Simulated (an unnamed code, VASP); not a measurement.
# SnCl2 (CdI2 type (invented)) in two plane-wave programs, part 2 of 3

Wanted: the spread between two codes on one cell, functional and k mesh. The cell is generated by rule, not measured, and may not be a known phase. The cell is taken from a series of runs on this material, whose earlier steps may have relaxed, scaled, displaced or heated it; both programs get it as it stands.

VASP 6.6.1 and the unnamed code.

So far: Starting point; the unnamed code: zone-centre phonons, PBEsol.

### 3. VASP: zone-centre phonons, PBEsol

Level of this step: PBEsol; plane waves and PAW (Sn_d, Cl); invented cell (VASP).

The same cell, functional and mesh now go to VASP, with its own data sets.

Lines of VASP's logs that name or quote its potential files are left out.

The input, INCAR:

```
SYSTEM = SnCl2
PREC = Accurate
ENCUT = 500
EDIFF = 1E-08
NELM = 120
ISMEAR = 0
SIGMA = 0.01
LREAL = .FALSE.
ALGO = Normal
GGA = PS
NBANDS = 20
LORBIT = 11
LWAVE = .FALSE.
LCHARG = .FALSE.
ISIF = 2
IBRION = 8
LEPSILON = .TRUE.
LASPH = .TRUE.
GGA_COMPAT = .FALSE.
EFERMI = MIDGAP
KPAR = 2
```

The input, POSCAR:

```
SnCl2
1.0
    4.1722193381      0.0000000000      0.0000000000
   -2.0861096690      3.6132479369      0.0000000000
    0.0000000000      0.0000000000      6.1548356710
Sn Cl
1 2
Direct
    0.0000000000      0.0000000000      0.0000000000
    0.3333333333      0.6666666667      0.2448063646
    0.6666666667      0.3333333333      0.7551936354
```

The input, KPOINTS:

```
Automatic mesh
0
Gamma
9 9 4
0 0 0
```

PAW data sets: Sn_d and Cl (PBE family, release 64).

On the command line:

```
$ mpirun -np 2 vasp_std
```

The program printed:

```text
[banner, memory and clock lines left out]
running    2 mpi-ranks, on    1 nodes
 distrk:  each k-point on    1 cores,    2 groups
 distr:  one band on    1 cores,    1 groups

 POSCAR found type information on POSCAR SnCl
 POSCAR found :  2 types and       3 ions
|                                                                             |
|               ----> ADVICE to this user running VASP <----                  |
|                                                                             |
|     You enforced a specific xc type in the INCAR file but a different       |
|     [... a line on the potential file left out ...]
|     I HOPE YOU KNOW WHAT YOU ARE DOING!                                     |
|                                                                             |

 LDA part: xc-table for (Slater+PW92), standard interpolation
 POSCAR, INCAR and KPOINTS ok, starting setup
 FFT: planning ... GRIDC
 FFT: planning ... GRID_SOFT
 FFT: planning ... GRID
 WAVECAR not read
 entering main loop
       N       E                     dE             d eps       ncg     rms          rms(c)
DAV:   1     0.246781984473E+03    0.24678E+03   -0.12804E+04  1736   0.147E+03
DAV:   2     0.197333865658E+02   -0.22705E+03   -0.21680E+03  1988   0.383E+02
DAV:   3    -0.102233136415E+02   -0.29957E+02   -0.29420E+02  2040   0.129E+02
DAV:   4    -0.114165262948E+02   -0.11932E+01   -0.11898E+01  2016   0.288E+01
DAV:   5    -0.114573396575E+02   -0.40813E-01   -0.40810E-01  2380   0.540E+00    0.572E+00
DAV:   6    -0.110561474367E+02    0.40119E+00   -0.10772E+00  2560   0.681E+00    0.335E+00
DAV:   7    -0.110437435977E+02    0.12404E-01   -0.18768E-01  1972   0.226E+00    0.155E+00
DAV:   8    -0.110465207325E+02   -0.27771E-02   -0.22736E-02  1828   0.129E+00    0.145E-01
DAV:   9    -0.110466285417E+02   -0.10781E-03   -0.25177E-03  2680   0.356E-01    0.977E-02
DAV:  10    -0.110468585760E+02   -0.23003E-03   -0.27889E-04  1844   0.100E-01    0.441E-02
DAV:  11    -0.110469316651E+02   -0.73089E-04   -0.80778E-05  1888   0.612E-02    0.953E-03
DAV:  12    -0.110469351201E+02   -0.34551E-05   -0.70988E-06  2148   0.188E-02    0.430E-03
DAV:  13    -0.110469358807E+02   -0.76054E-06   -0.18343E-06  1848   0.981E-03    0.906E-04
DAV:  14    -0.110469358935E+02   -0.12799E-07   -0.20401E-07  2120   0.303E-03    0.885E-04
DAV:  15    -0.110469358979E+02   -0.43724E-08   -0.45502E-08  1804   0.126E-03
   1 F= -.11046936E+02 E0= -.11046936E+02  d E =0.000000E+00
 Linear response reoptimize wavefunctions to high precision
DAV:   1    -0.110469359126E+02   -0.14729E-07   -0.65572E-09  2048   0.610E-04
DAV:   2    -0.110469359126E+02   -0.27285E-11   -0.21927E-10  1136   0.104E-04
 Linear response G [H, r] |phi>, progress :
  Direction:   1
       N       E                     dE             d eps       ncg     rms
RMM:   1    -0.734541771452E+02   -0.73454E+02    0.46379E+02  2392   0.219E+02
RMM:   2    -0.907142653765E+02   -0.17260E+02   -0.64699E+01  3496   0.423E+01
RMM:   3    -0.909292468759E+02   -0.21498E+00   -0.25532E+00  3355   0.116E+01
RMM:   4    -0.909490022579E+02   -0.19755E-01   -0.19064E-01  3512   0.320E+00
RMM:   5    -0.909529840119E+02   -0.39818E-02   -0.50824E-02  3736   0.104E+00
RMM:   6    -0.909521823461E+02    0.80167E-03   -0.71489E-03  3731   0.386E-01
RMM:   7    -0.909521231479E+02    0.59198E-04   -0.83954E-04  3833   0.134E-01
RMM:   8    -0.909520964547E+02    0.26693E-04   -0.45492E-04  3845   0.597E-02
RMM:   9    -0.909521030293E+02   -0.65746E-05    0.59281E-05  3913   0.247E-02
RMM:  10    -0.909520998978E+02    0.31315E-05    0.11810E-04  3758   0.150E-02
RMM:  11    -0.909521059041E+02   -0.60063E-05    0.71573E-05  3633   0.903E-03
RMM:  12    -0.909521023605E+02    0.35437E-05   -0.43474E-05  3321   0.690E-03
RMM:  13    -0.909521062646E+02   -0.39042E-05   -0.12029E-04  2949   0.539E-03
RMM:  14    -0.909521038436E+02    0.24210E-05   -0.64068E-05  2796   0.478E-03
RMM:  15    -0.909521036294E+02    0.21422E-06   -0.93316E-05  2763   0.441E-03
RMM:  16    -0.909521052152E+02   -0.15858E-05   -0.23688E-04  2716   0.427E-03
RMM:  17    -0.909521043310E+02    0.88414E-06   -0.11988E-04  2725   0.417E-03
RMM:  18    -0.909521053602E+02   -0.10291E-05    0.14721E-04  2698   0.411E-03
 Linear response G [H, r] |phi>, progress :
  Direction:   2
       N       E                     dE             d eps       ncg     rms
RMM:   1    -0.732168184566E+02   -0.73217E+02    0.46463E+02  2406   0.219E+02
RMM:   2    -0.896207310824E+02   -0.16404E+02   -0.56515E+01  3500   0.417E+01
RMM:   3    -0.901591597244E+02   -0.53843E+00   -0.20600E+00  3324   0.113E+01
RMM:   4    -0.901792675136E+02   -0.20108E-01   -0.18365E-01  3538   0.324E+00
RMM:   5    -0.901833158254E+02   -0.40483E-02   -0.43617E-02  3684   0.107E+00
[...]
RMM:   8    -0.105989374567E+01    0.16673E-04   -0.29437E-05  7356   0.144E-02    0.315E-03
RMM:   9    -0.106009024112E+01   -0.19650E-03   -0.30231E-06  7005   0.960E-03    0.174E-03
RMM:  10    -0.106009671331E+01   -0.64722E-05   -0.20303E-06  7668   0.372E-03    0.581E-04
RMM:  11    -0.106010320095E+01   -0.64876E-05   -0.11732E-06  7798   0.229E-03    0.420E-04
RMM:  12    -0.106010140256E+01    0.17984E-05   -0.13675E-06  7666   0.966E-04    0.105E-04
[...]
RMM:   6    -0.218133292582E+00   -0.11612E-04   -0.21337E-06  7212   0.916E-03    0.177E-03
RMM:   7    -0.218135740431E+00   -0.24478E-05   -0.11645E-07  7909   0.346E-03    0.104E-03
RMM:   8    -0.218137076623E+00   -0.13362E-05   -0.11117E-07  7197   0.178E-03    0.175E-04
RMM:   9    -0.218137084462E+00   -0.78399E-08   -0.22526E-07  8247   0.732E-04    0.405E-05
RMM:  10    -0.218137426514E+00   -0.34205E-06   -0.51689E-08  7705   0.377E-04    0.392E-05
RMM:  11    -0.218137342794E+00    0.83720E-07   -0.38474E-08  8083   0.198E-04    0.838E-06
RMM:  12    -0.218137339004E+00    0.37893E-08   -0.44184E-08  8256   0.109E-04    0.563E-06
 first order change of Fermi-energy   0.13239E-04
 force on displaced ion       1 direction 1 :  -0.639   0.000   0.000
 Born effective charge ion    1 direction 1 :   4.189   0.000   0.000
 Linear response progress:
  Degree of freedom:   2/  4
       N       E                     dE             d eps       ncg     rms          rms(c)
RMM:   1    -0.224512264049E+00   -0.22451E+00    0.24224E-01  2185   0.975E+00
RMM:   2    -0.228592099304E+00   -0.40798E-02   -0.15348E-02  3095   0.795E-01    0.142E-01
RMM:   3    -0.228100585452E+00    0.49151E-03   -0.14389E-03  3439   0.236E-01    0.109E-01
RMM:   4    -0.227971582399E+00    0.12900E-03   -0.13625E-04  3319   0.745E-02    0.582E-02
RMM:   5    -0.228006195734E+00   -0.34613E-04   -0.45601E-05  3179   0.409E-02    0.119E-02
RMM:   6    -0.228085624357E+00   -0.79429E-04   -0.59347E-06  3313   0.142E-02    0.621E-03
RMM:   7    -0.228138332005E+00   -0.52708E-04   -0.23843E-06  3208   0.616E-03    0.139E-03
RMM:   8    -0.228128860104E+00    0.94719E-05   -0.87227E-07  3536   0.204E-03    0.350E-04
RMM:   9    -0.228131121752E+00   -0.22616E-05   -0.44934E-07  3266   0.954E-04    0.191E-04
RMM:  10    -0.228131976259E+00   -0.85451E-06   -0.12181E-07  3593   0.329E-04    0.628E-05
RMM:  11    -0.228132033222E+00   -0.56963E-07   -0.16659E-07  3266   0.187E-04    0.195E-05
RMM:  12    -0.228131793339E+00    0.23988E-06   -0.47966E-09  3672   0.857E-05    0.100E-05
RMM:  13    -0.228131803894E+00   -0.10555E-07    0.11157E-07  3556   0.531E-05    0.331E-06
RMM:  14    -0.228131782419E+00    0.21475E-07    0.12338E-07  3579   0.396E-05    0.259E-06
RMM:  15    -0.228131780778E+00    0.16409E-08    0.11035E-07  3286   0.322E-05    0.120E-06
RMM:  16    -0.228131783788E+00   -0.30105E-08    0.12368E-07  2910   0.294E-05    0.903E-07
RMM:  17    -0.228131788217E+00   -0.44290E-08    0.11206E-07  2449   0.283E-05    0.342E-07
RMM:  18    -0.228131788677E+00   -0.45915E-09    0.12410E-07  2281   0.276E-05    0.135E-07
RMM:  19    -0.228131789809E+00   -0.11324E-08    0.12164E-07  2251   0.273E-05    0.250E-08
 first order change of Fermi-energy   0.32275E-04
 force on displaced ion       1 direction 3 :   0.000   0.000  -5.610
 Born effective charge ion    1 direction 3 :   0.000   0.000   1.509
 Linear response progress:
  Degree of freedom:   3/  4
       N       E                     dE             d eps       ncg     rms          rms(c)
RMM:   1    -0.193573322043E+00   -0.19357E+00    0.31321E-02 14756   0.227E+00
RMM:   2    -0.193409174450E+00    0.16415E-03   -0.21627E-03 11697   0.397E-01    0.733E-02
RMM:   3    -0.193843550843E+00   -0.43438E-03   -0.21227E-04 11982   0.123E-01    0.336E-02
RMM:   4    -0.194236647792E+00   -0.39310E-03   -0.11692E-04 12012   0.702E-02    0.883E-03
RMM:   5    -0.194234401892E+00    0.22459E-05   -0.19298E-05 13138   0.291E-02    0.523E-03
RMM:   6    -0.194202013030E+00    0.32389E-04   -0.22846E-06 12488   0.809E-03    0.153E-03
RMM:   7    -0.194216687707E+00   -0.14675E-04   -0.84732E-07 12700   0.287E-03    0.795E-04
RMM:   8    -0.194216323576E+00    0.36413E-06   -0.10188E-06 12873   0.791E-04    0.174E-04
RMM:   9    -0.194213157738E+00    0.31658E-05    0.22503E-06 12978   0.384E-04    0.656E-05
RMM:  10    -0.194213815249E+00   -0.65751E-06   -0.12613E-06 13503   0.198E-04    0.295E-05
RMM:  11    -0.194214021520E+00   -0.20627E-06    0.65204E-07 13608   0.126E-04    0.931E-06
RMM:  12    -0.194213862192E+00    0.15933E-06    0.17364E-07 13653   0.878E-05    0.267E-06
RMM:  13    -0.194213892068E+00   -0.29876E-07   -0.10482E-07 12372   0.699E-05    0.121E-06
RMM:  14    -0.194213892418E+00   -0.34963E-09    0.29551E-08 11146   0.638E-05    0.182E-07
 first order change of Fermi-energy  -0.14097E-04
 force on displaced ion       2 direction 1 :  -1.600   0.000   0.000
 Born effective charge ion    2 direction 1 :  -2.094   0.000   0.000
 Linear response progress:
  Degree of freedom:   4/  4
       N       E                     dE             d eps       ncg     rms          rms(c)
RMM:   1    -0.210001518011E+00   -0.21000E+00    0.18959E-02  3847   0.226E+00
RMM:   2    -0.209645843007E+00    0.35568E-03   -0.18168E-03  3135   0.388E-01    0.117E-01
RMM:   3    -0.209832843508E+00   -0.18700E-03   -0.28029E-04  2983   0.139E-01    0.617E-02
RMM:   4    -0.209998739329E+00   -0.16590E-03   -0.11251E-04  3355   0.647E-02    0.268E-02
RMM:   5    -0.210046018907E+00   -0.47280E-04   -0.22325E-05  3356   0.350E-02    0.708E-03
RMM:   6    -0.210017129740E+00    0.28889E-04   -0.24622E-06  3136   0.902E-03    0.290E-03
RMM:   7    -0.210006232110E+00    0.10898E-04   -0.40827E-07  3308   0.451E-03    0.740E-04
RMM:   8    -0.210008894596E+00   -0.26625E-05    0.45700E-08  3316   0.106E-03    0.329E-04
RMM:   9    -0.210009356909E+00   -0.46231E-06    0.15190E-07  3264   0.527E-04    0.121E-04
RMM:  10    -0.210009334505E+00    0.22404E-07    0.88769E-08  3322   0.276E-04    0.266E-05
RMM:  11    -0.210009179631E+00    0.15487E-06    0.25853E-07  3348   0.148E-04    0.135E-05
RMM:  12    -0.210009168214E+00    0.11416E-07    0.10880E-07  3433   0.106E-04    0.353E-06
RMM:  13    -0.210009185001E+00   -0.16786E-07    0.14974E-07  3411   0.842E-05    0.154E-06
RMM:  14    -0.210009182398E+00    0.26026E-08    0.26557E-07  3564   0.754E-05    0.507E-07
RMM:  15    -0.210009179352E+00    0.30460E-08    0.33185E-07  2980   0.716E-05    0.314E-07
RMM:  16    -0.210009178565E+00    0.78691E-09    0.23164E-07  2229   0.701E-05    0.476E-07
RMM:  17    -0.210009178995E+00   -0.42930E-09    0.35595E-07  1919   0.693E-05    0.790E-08
 first order change of Fermi-energy  -0.51676E+00
 force on displaced ion       2 direction 3 :  -0.000  -0.000  -3.437
 Born effective charge ion    2 direction 3 :  -0.000  -0.000  -0.754
 Born effective charges drift removed
 Linear response finished
```

(Continued in part 3 of 3.)

[Lines on the potential files, build, host, timing and source positions are cut from VASP's logs without a mark.]

[Logs are printed without paths, hosts, clocks, repeated set-up lines and the standing remarks that a program may print on its own settings, such as how far it seeks lower states.]

[Hosts, paths, dates, database ids (printed as entryN), source tags and the programs' standing remarks are cut or masked in the printed files.]

[VASP runs that did not converge can be left out without a line of their own.]
